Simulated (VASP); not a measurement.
# A VASP study of Nb3Sb (r2SCAN): structure first, properties next, part 2 of 6

What structure does Nb3Sb take at this level, and what are its properties? The start is a cell from a database of measured crystal structures.

VASP 6.6.1, plane waves and PAW; the level of theory is named at each step.

Still holding for the runs below: The k-mesh is coarse for a metal.

So far. Step 2 (Relaxing cell and atoms (r2SCAN)): It ends with forces that vanish by symmetry and a pressure of 0.00 GPa. The volume lies +0.6 % from that of the database's start. The relaxed cell has a = 5.275 Å (conventional setting).

### 3. Density, ELF and potential (r2SCAN)

Level of this step: r2SCAN; plane waves and PAW (Nb_sv, Sb) (VASP).

The relaxed cell gets a fresh self-consistent run, on a basis set for its own volume, to fix the density and to check the remaining stress.

File INCAR:

```
SYSTEM = Nb3Sb
PREC = Accurate
ENCUT = 400
EDIFF = 1E-06
NELM = 100
ISMEAR = 1
SIGMA = 0.2
LREAL = .FALSE.
ALGO = Normal
METAGGA = R2SCAN
LASPH = .TRUE.
NBANDS = 54
LORBIT = 11
LWAVE = .FALSE.
LCHARG = .TRUE.
ISIF = 2
LELF = .TRUE.
LVHAR = .TRUE.
```

File POSCAR:

```
Nb3Sb
1.0
    5.2746410823      0.0000000000      0.0000000000
    0.0000000000      5.2746410823      0.0000000000
    0.0000000000      0.0000000000      5.2746410823
Nb Sb
6 2
Direct
    0.2500000000      0.0000000000      0.5000000000
    0.5000000000      0.7500000000      0.0000000000
    0.7500000000      0.0000000000      0.5000000000
    0.5000000000      0.2500000000      0.0000000000
    0.0000000000      0.5000000000      0.7500000000
    0.0000000000      0.5000000000      0.2500000000
    0.0000000000      0.0000000000      0.0000000000
    0.5000000000      0.5000000000      0.5000000000
```

File KPOINTS:

```
Automatic mesh
0
Gamma
4 4 4
0 0 0
```

The projector-augmented-wave data sets are Nb_sv and Sb (PBE family, release 64).

Launch:

```
$ mpirun -np 4 vasp_std
```

Log:

```text
[banner, memory and clock lines left out]
running    4 mpi-ranks, on    1 nodes
 distrk:  each k-point on    4 cores,    1 groups
 distr:  one band on    1 cores,    4 groups

 POSCAR found type information on POSCAR NbSb
 POSCAR found :  2 types and       8 ions
 [... a notice as in an earlier step ...]

 LDA part: xc-table for (None), standard interpolation
|                                                                             |
|           W    W    AA    RRRRR   N    N  II  N    N   GGGG   !!!           |
|           W    W   A  A   R    R  NN   N  II  NN   N  G    G  !!!           |
|           W    W  A    A  R    R  N N  N  II  N N  N  G       !!!           |
|           W WW W  AAAAAA  RRRRR   N  N N  II  N  N N  G  GGG   !            |
|           WW  WW  A    A  R   R   N   NN  II  N   NN  G    G                |
|           W    W  A    A  R    R  N    N  II  N    N   GGGG   !!!           |
|                                                                             |
|     The number of bands has been changed from the values supplied in        |
|     The orbitals not found in the WAVECAR file will be initialized with     |
|     random numbers, which is usually adequate. For correlated               |
|     calculations, however, you should redo the groundstate calculation.     |
|     I found NBANDS = 54. Now, NBANDS = 56.                                  |
|                                                                             |

 POSCAR, INCAR and KPOINTS ok, starting setup
 FFT: planning ... GRIDC
 FFT: planning ... GRID_SOFT
 FFT: planning ... GRID
 WAVECAR not read
 entering main loop
       N       E                     dE             d eps       ncg     rms          rms(c)
DAV:   1     0.811248101991E+03    0.81125E+03   -0.41961E+04  1152   0.135E+03
DAV:   2    -0.153049709163E+03   -0.96430E+03   -0.94036E+03  1416   0.559E+02
DAV:   3    -0.234392969249E+03   -0.81343E+02   -0.79658E+02  1840   0.116E+02
DAV:   4    -0.242496427016E+03   -0.81035E+01   -0.80342E+01  2000   0.329E+01
DAV:   5    -0.243048025216E+03   -0.55160E+00   -0.55068E+00  1816   0.829E+00    0.259E+01
DAV:   6    -0.203225274404E+03    0.39823E+02   -0.20576E+01  1688   0.285E+01    0.550E+00
DAV:   7    -0.203263079809E+03   -0.37805E-01   -0.11047E+00  1568   0.570E+00    0.290E+00
DAV:   8    -0.203329311704E+03   -0.66232E-01   -0.38884E-01  1792   0.338E+00    0.138E+00
DAV:   9    -0.203335356608E+03   -0.60449E-02   -0.62756E-02  1784   0.129E+00    0.485E-01
DAV:  10    -0.203338092194E+03   -0.27356E-02   -0.65944E-03  1600   0.465E-01    0.235E-01
DAV:  11    -0.203338013326E+03    0.78868E-04   -0.28944E-03  1600   0.299E-01    0.410E-02
DAV:  12    -0.203338009031E+03    0.42955E-05   -0.29172E-04  1640   0.101E-01    0.194E-02
DAV:  13    -0.203337999326E+03    0.97049E-05   -0.32144E-05  1920   0.234E-02    0.600E-03
DAV:  14    -0.203337998664E+03    0.66149E-06   -0.20322E-06  1088   0.663E-03
   1 F= -.20333800E+03 E0= -.20334363E+03  d E =0.168913E-01
```

Wall time 76 s (4 MPI ranks of AMD EPYC 7R13 (Zen 3), shared host); peak memory 0.51 GiB; 4.7 min of CPU time.

From OUTCAR (step 3):

```text
  LATTYP: Found a simple cubic cell.
 ALAT       =     5.2746410823

 Found     10 irreducible k-points:

   k-points           NKPTS =     10   k-points in BZ     NKDIM =     10   number of bands    NBANDS=     56

   ENCUT  =  400.0 eV  29.40 Ry    5.42 a.u.   8.60  8.60  8.60*2*pi/ulx,y,z

   NELECT =      88.0000    total number of electrons

 E-fermi :  11.7779

 k-point     1 :       0.0000    0.0000    0.0000
  band No.  band energies     occupation
    ...
     40      10.8771      2.00000
     41      10.8771      2.00000
     42      10.8771      2.00000
     43      11.5923      2.03196
     44      11.5923      2.03196
     45      12.9511     -0.00000
     46      14.2912     -0.00000
     47      14.2912     -0.00000
     48      14.2912     -0.00000
     49      15.1859     -0.00000
    ...

 k-point     2 :       0.2500    0.0000    0.0000
  band No.  band energies     occupation
    ...
     40      10.8164      2.00000
     41      10.8164      2.00000
     42      10.8353      2.00000
     43      11.5875      2.03888
     44      11.6184      1.97884
     45      13.2488     -0.00000
     46      13.9576     -0.00000
     47      14.0256     -0.00000
     48      14.0256     -0.00000
     49      14.8202     -0.00000
    ...

  Total        0.0037027      0.0037027      0.0037027      0.0000000     -0.0000000     -0.0000000
  in kB        0.0404255      0.0404255      0.0404255      0.0000000     -0.0000000     -0.0000000
  external PRESSURE =       0.0404255 kB  Pullay stress =       0.0000000 kB

  energy-cutoff  :      400.00
  volume of cell :      146.75
      direct lattice vectors                 reciprocal lattice vectors
     5.274641082  0.000000000  0.000000000     0.189586359  0.000000000  0.000000000
     0.000000000  5.274641082  0.000000000     0.000000000  0.189586359  0.000000000
     0.000000000  0.000000000  5.274641082     0.000000000  0.000000000  0.189586359

 POSITION                                       TOTAL-FORCE (eV/Angst)
 -----------------------------------------------------------------------------------
      1.31866      0.00000      2.63732         0.000000      0.000000     -0.000000
      2.63732      3.95598      0.00000        -0.000000      0.000000     -0.000000
      3.95598      0.00000      2.63732        -0.000000     -0.000000     -0.000000
      2.63732      1.31866      0.00000         0.000000     -0.000000     -0.000000
      0.00000      2.63732      3.95598        -0.000000      0.000000      0.000000
      0.00000      2.63732      1.31866         0.000000      0.000000     -0.000000
      0.00000      0.00000      0.00000         0.000000      0.000000      0.000000
      2.63732      2.63732      2.63732         0.000000      0.000000      0.000000
 -----------------------------------------------------------------------------------
    total drift:                                0.000000      0.000000     -0.000000

  FREE ENERGIE OF THE ION-ELECTRON SYSTEM (eV)
  ---------------------------------------------------
  free  energy   TOTEN  =      -203.3379986643 eV

  energy  without entropy=     -203.3548899722  energy(sigma->0) =     -203.34362910

 total charge
# of ion       s       p       d       tot
------------------------------------------
    1        2.173   6.006   2.533  10.712
    2        2.173   6.006   2.533  10.712
    3        2.173   6.006   2.533  10.712
    4        2.173   6.006   2.533  10.712
    5        2.173   6.006   2.533  10.712
    6        2.173   6.006   2.533  10.712
    7        1.038   1.386   0.111   2.535
    8        1.038   1.386   0.111   2.535
--------------------------------------------------
tot         15.116  38.806  15.422  69.344

[... 4 parts as in an earlier step ...]

[... 6 further parts left out ...]
```

Numbers from this step:

```
SCF cycles              : 14
bands                   : 56
free energy (TOTEN)     : -203.3380 eV
energy at zero smearing : -203.3436 eV
pressure                : 0.004043 GPa
```

Valence electrons inside each PAW sphere by angular momentum. Sphere charges, by row:

| atom | s (e) | p (e) | d (e) | tot (e) |
| --- | --- | --- | --- | --- |
| Nb1 | 2.173 | 6.006 | 2.533 | 10.71 |
| Nb2 | 2.173 | 6.006 | 2.533 | 10.71 |
| Nb3 | 2.173 | 6.006 | 2.533 | 10.71 |
| Nb4 | 2.173 | 6.006 | 2.533 | 10.71 |
| Nb5 | 2.173 | 6.006 | 2.533 | 10.71 |
| Nb6 | 2.173 | 6.006 | 2.533 | 10.71 |
| Sb7 | 1.038 | 1.386 | 0.111 | 2.535 |
| Sb8 | 1.038 | 1.386 | 0.111 | 2.535 |

ELF in the ac plane at fractional y = 0.000, with atoms of Nb and Sb within 0.2 Å of it. It is the smooth field of the valence electrons, not physical close to the nuclei.

Values, 15 rows by 15 columns, each cell a mean:
```
0.48 0.62 0.72 0.70 0.52 0.35 0.31 0.31 0.31 0.32 0.41 0.61 0.73 0.69 0.55
0.68 0.70 0.71 0.65 0.53 0.42 0.38 0.36 0.37 0.39 0.46 0.58 0.68 0.71 0.69
0.73 0.68 0.58 0.47 0.43 0.47 0.49 0.50 0.50 0.49 0.45 0.44 0.51 0.62 0.70
0.60 0.45 0.26 0.19 0.22 0.33 0.49 0.59 0.56 0.42 0.26 0.20 0.21 0.34 0.54
0.37 0.20 0.17 0.30 0.33 0.22 0.29 0.46 0.40 0.22 0.27 0.33 0.24 0.15 0.28
0.27 0.27 0.52 0.69 0.69 0.52 0.30 0.31 0.28 0.38 0.62 0.70 0.64 0.40 0.23
0.30 0.47 0.66 0.67 0.67 0.65 0.48 0.31 0.35 0.59 0.66 0.68 0.67 0.61 0.35
0.31 0.51 0.67 0.65 0.65 0.67 0.52 0.32 0.37 0.63 0.65 0.65 0.66 0.64 0.38
0.28 0.37 0.61 0.70 0.69 0.60 0.38 0.30 0.30 0.49 0.66 0.71 0.68 0.52 0.28
0.30 0.19 0.32 0.53 0.54 0.34 0.25 0.37 0.31 0.25 0.45 0.56 0.45 0.23 0.22
0.50 0.31 0.16 0.15 0.18 0.23 0.41 0.56 0.51 0.32 0.19 0.16 0.14 0.20 0.41
0.70 0.60 0.45 0.34 0.34 0.43 0.52 0.56 0.55 0.49 0.38 0.33 0.38 0.52 0.66
0.72 0.71 0.67 0.59 0.50 0.45 0.43 0.41 0.42 0.44 0.47 0.54 0.63 0.69 0.72
0.58 0.66 0.72 0.68 0.53 0.37 0.33 0.32 0.32 0.34 0.43 0.61 0.72 0.71 0.62
0.39 0.58 0.72 0.71 0.52 0.33 0.30 0.30 0.30 0.30 0.40 0.62 0.73 0.68 0.48
```
Columns run along a (5.3 Å), rows up along c (5.3 Å). Atoms in or near the plane, at fractional coordinates: Nb at (0.25, 0.50), Nb at (0.75, 0.50), Sb at (0.00, 0.00).

Valence density in the ac plane at fractional y = 0.000, with atoms of Nb and Sb within 0.2 Å of it. It is the smooth field of the valence electrons, not physical close to the nuclei.

Values in e/Å³, 15 rows by 15 columns, each cell a mean:
```
-0.1  0.2  0.4  0.3  0.3  0.3  0.3  0.4  0.4  0.3  0.2  0.3  0.4  0.3  0.0
 0.3  0.3  0.4  0.3  0.2  0.2  0.3  0.3  0.3  0.3  0.2  0.3  0.3  0.4  0.3
 0.4  0.4  0.3  0.2  0.2  0.2  0.2  0.2  0.2  0.2  0.2  0.2  0.3  0.3  0.4
 0.3  0.3  0.3  0.3  0.3  0.2  0.2  0.2  0.2  0.2  0.2  0.3  0.3  0.3  0.3
 0.3  0.3  0.4  0.7  0.7  0.4  0.3  0.3  0.3  0.3  0.6  0.7  0.6  0.3  0.3
 0.3  0.6  1.6  2.9  3.0  1.5  0.6  0.3  0.4  0.9  2.3  3.2  2.4  1.0  0.4
 0.4  1.1  3.3  5.7  5.8  3.3  1.1  0.5  0.6  1.9  4.7  6.1  4.8  2.2  0.6
 0.5  1.2  3.7  6.3  6.4  3.8  1.3  0.5  0.7  2.2  5.2  6.7  5.3  2.5  0.7
 0.4  0.8  2.4  4.3  4.4  2.4  0.8  0.4  0.5  1.3  3.4  4.6  3.6  1.5  0.5
 0.3  0.4  0.8  1.4  1.5  0.8  0.4  0.3  0.3  0.5  1.1  1.6  1.2  0.5  0.3
 0.3  0.3  0.3  0.3  0.3  0.3  0.2  0.2  0.2  0.3  0.3  0.3  0.3  0.3  0.3
 0.3  0.3  0.3  0.2  0.2  0.2  0.2  0.2  0.2  0.2  0.2  0.2  0.2  0.3  0.3
 0.3  0.4  0.3  0.3  0.2  0.2  0.3  0.3  0.3  0.2  0.2  0.2  0.3  0.4  0.4
 0.1  0.2  0.4  0.3  0.2  0.2  0.3  0.3  0.3  0.3  0.2  0.3  0.4  0.3  0.2
-0.3  0.1  0.3  0.3  0.3  0.3  0.3  0.4  0.4  0.3  0.3  0.3  0.4  0.3 -0.1
```
Columns run along a (5.3 Å), rows up along c (5.3 Å). Atoms in or near the plane, at fractional coordinates: Nb at (0.25, 0.50), Nb at (0.75, 0.50), Sb at (0.00, 0.00).

Electrostatic potential energy in the ac plane at fractional y = 0.000, with atoms of Nb and Sb within 0.2 Å of it. With pseudopotentials it is smooth inside the atoms' cores, unlike the true potential.

Ten even steps from '_' (-79 eV) to '@' (2 eV), each cell a mean:
```
____==%%@@@@@@@@@@@@@@@@##::__
..--##@@@@@@@@@@@@@@@@@@%%++::
##%%@@@@@@@@@@@@@@@@@@@@@@%%##
@@@@@@@@@@@@@@@@@@@@@@@@@@@@@@
@@@@%%####%%@@@@@@@@######%%@@
@@%%++--::++%%@@@@**--::--**@@
@@**::____::**@@%%==..__..==%%
@@**::____::**%%%%==______--%%
@@##--....--##@@%%++::..::++%%
@@%%##++++##@@@@@@%%++++++%%@@
@@@@@@%%@@@@@@@@@@@@@@%%@@@@@@
%%@@@@@@@@@@@@@@@@@@@@@@@@@@%%
==++%%@@@@@@@@@@@@@@@@@@@@##==
__..++@@@@@@@@@@@@@@@@@@%%--__
____==%%@@@@@@@@@@@@@@@@##..__
```
Columns run along a (5.3 Å; values clipped at the 3rd and 97th percentile), rows up along c (5.3 Å). Atoms in or near the plane, at fractional coordinates: Nb at (0.25, 0.50), Nb at (0.75, 0.50), Sb at (0.00, 0.00).

In this run the pressure is 0.00 GPa, small enough to go on; single stress components reach 0.00 GPa.

[end of part 2 of 6]

[Lines on the potential files, build, host, timing and source positions are cut from VASP's logs without a mark.]

[Logs are printed without paths, hosts, clocks, repeated set-up lines and the standing remarks that a program may print on its own settings, such as how far it seeks lower states.]

[Hosts, paths, dates, database ids (printed as entryN), source tags and the programs' standing remarks are cut or masked in the printed files.]

[A measured line is paired with the nearest computed mode of its activity, which favours agreement.]

[In band tables of VASP the shares of atoms and orbitals are scaled to a sum of 1 inside the atoms' spheres.]
